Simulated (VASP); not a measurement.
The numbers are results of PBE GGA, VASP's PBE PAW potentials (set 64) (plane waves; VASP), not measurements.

VASP ran on this input.

KPOINTS:
```
Automatic mesh
0
Gamma
11 11 6
0 0 0
```

### POSCAR
```
Y
1.0
  3.6524050000   0.0000000000   0.0000000000
 -1.8262020000   3.1630750000   0.0000000000
  0.0000000000   0.0000000000   5.8950340000
Y
2
Cartesian
 -0.0000014929   2.1087177210   1.4737585000
  1.8262044929   1.0543572790   4.4212755000
```

**INCAR**
```
SYSTEM = Y
PREC = Accurate
ENCUT = 300
EDIFF = 1E-6
NELM = 100
ALGO = Normal
LREAL = .FALSE.
LASPH = .TRUE.
ISMEAR = -1
SIGMA = 0.1
GGA = PE
LMAXMIX = 4
LWAVE = .FALSE.
LCHARG = .FALSE.
ISIF = 2
ISPIN = 2
LORBIT = 11
```

POTCAR, in this order: Y_sv (PBE.64 set). Program: vasp_std. The INCAR's line for the spin-polarised start is left out here.

Output of the run:

OSZICAR:
```
       N       E                     dE             d eps       ncg     rms          rms(c)
DAV:   1     0.641119883199E+02    0.64112E+02   -0.89461E+03  4256   0.889E+02
DAV:   2    -0.673851256586E+01   -0.70851E+02   -0.69936E+02  5344   0.209E+02
DAV:   3    -0.129865727488E+02   -0.62481E+01   -0.62298E+01  7488   0.381E+01
DAV:   4    -0.130853363777E+02   -0.98764E-01   -0.98745E-01  4760   0.562E+00
DAV:   5    -0.130874585052E+02   -0.21221E-02   -0.21221E-02  6008   0.652E-01    0.332E+01
DAV:   6    -0.129375843750E+02    0.14987E+00   -0.76598E-01  4352   0.468E+00    0.205E+01
DAV:   7    -0.128194020457E+02    0.11818E+00   -0.75329E-01  5024   0.506E+00    0.684E+00
DAV:   8    -0.128988275370E+02   -0.79425E-01   -0.19270E-01  5080   0.258E+00    0.225E+00
DAV:   9    -0.128973618290E+02    0.14657E-02   -0.33446E-02  4928   0.944E-01    0.805E-01
DAV:  10    -0.128998912448E+02   -0.25294E-02   -0.25253E-02  4648   0.857E-01    0.367E-01
DAV:  11    -0.129014845708E+02   -0.15933E-02   -0.34387E-03  5656   0.312E-01    0.376E-01
DAV:  12    -0.129028136872E+02   -0.13291E-02   -0.15526E-03  5728   0.169E-01    0.337E-01
DAV:  13    -0.129041015557E+02   -0.12879E-02   -0.37058E-03  4296   0.193E-01    0.176E-01
DAV:  14    -0.129055450557E+02   -0.14435E-02   -0.88756E-03  4256   0.272E-01    0.197E-01
DAV:  15    -0.129055700195E+02   -0.24964E-04   -0.12838E-04  6624   0.514E-02    0.213E-01
DAV:  16    -0.129055431493E+02    0.26870E-04   -0.96543E-06  3928   0.156E-02    0.258E-01
DAV:  17    -0.129055056887E+02    0.37461E-04   -0.95924E-05  5120   0.545E-02    0.445E-01
DAV:  18    -0.129057332644E+02   -0.22758E-03   -0.38366E-04  4320   0.982E-02    0.129E-01
DAV:  19    -0.129055420658E+02    0.19120E-03   -0.70626E-03  4744   0.349E-01    0.913E-01
DAV:  20    -0.129055919606E+02   -0.49895E-04   -0.42624E-04  6360   0.784E-02    0.873E-01
DAV:  21    -0.129056508185E+02   -0.58858E-04   -0.24880E-03  4160   0.138E-01    0.943E-01
DAV:  22    -0.129059535379E+02   -0.30272E-03   -0.17678E-04  5376   0.699E-02    0.665E-01
DAV:  23    -0.129061467106E+02   -0.19317E-03   -0.17571E-04  5904   0.784E-02    0.380E-01
DAV:  24    -0.129062556005E+02   -0.10889E-03   -0.43341E-04  5288   0.898E-02    0.971E-02
DAV:  25    -0.129062597415E+02   -0.41410E-05   -0.20015E-05  5208   0.182E-02    0.775E-02
DAV:  26    -0.129062644046E+02   -0.46631E-05   -0.20981E-05  3808   0.203E-02    0.154E-02
DAV:  27    -0.129062645532E+02   -0.14855E-06   -0.81998E-07  2736   0.570E-03
   1 F= -.12906265E+02 E0= -.12841633E+02  d E =-.129262E+00  mag=    -0.0005
```

### OUTCAR
```
------------------------ aborting loop because EDIFF is reached ----------------------------------------
  FORCE on cell =-STRESS in cart. coord.  units (eV):
  Direction    XX          YY          ZZ          XY          YZ          ZX
  --------------------------------------------------------------------------------------
  Total       -0.3907305     -0.3907304     -1.1434252     -0.0000001     -0.0000000     -0.0000000
  in kB       -9.1920677     -9.1920647    -26.8994637     -0.0000015     -0.0000000     -0.0000000
  external PRESSURE =     -15.0945320 kB  Pullay stress =       0.0000000 kB
  volume of cell :       68.10
      direct lattice vectors                 reciprocal lattice vectors
     3.652405000  0.000000000  0.000000000     0.273792200  0.158073983  0.000000000
    -1.826202000  3.163075000  0.000000000     0.000000000  0.316148052  0.000000000
     0.000000000  0.000000000  5.895034000     0.000000000  0.000000000  0.169634306
 POSITION                                       TOTAL-FORCE (eV/Angst)
 -----------------------------------------------------------------------------------
     -0.00000      2.10872      1.47376        -0.000000      0.000000      0.000000
      1.82620      1.05436      4.42128         0.000000     -0.000000      0.000000
 -----------------------------------------------------------------------------------
    total drift:                                0.000212     -0.000123      0.000306
  FREE ENERGIE OF THE ION-ELECTRON SYSTEM (eV)
  ---------------------------------------------------
  free  energy   TOTEN  =       -12.9062645532 eV

  energy  without entropy=      -12.7770022921  energy(sigma->0) =      -12.84163342

 total charge

# of ion       s       p       d       f       tot
--------------------------------------------------
    1        2.272   6.212   0.890   0.006   9.380
    2        2.272   6.212   0.890   0.006   9.380
--------------------------------------------------
tot          4.545  12.424   1.780   0.012  18.760

 magnetization (x)

# of ion       s       p       d       f       tot
--------------------------------------------------
    1        0.000  -0.000  -0.000  -0.000  -0.001
    2        0.000  -0.000  -0.000  -0.000  -0.001
--------------------------------------------------
tot          0.000  -0.000  -0.001  -0.000  -0.001
```
(Selected blocks of OUTCAR.)

At this cut-off the stress carries a Pulay error, which pulls relaxed volumes low. The run has a spin-polarised start.

The structure comes from a computed database's Y entry; how it stands against other phases isn't given here. It is hcp yttrium with a c axis longer than at equilibrium, hence the strong tension along c, which isn't mainly a Pulay error. The cell was not relaxed at this level.
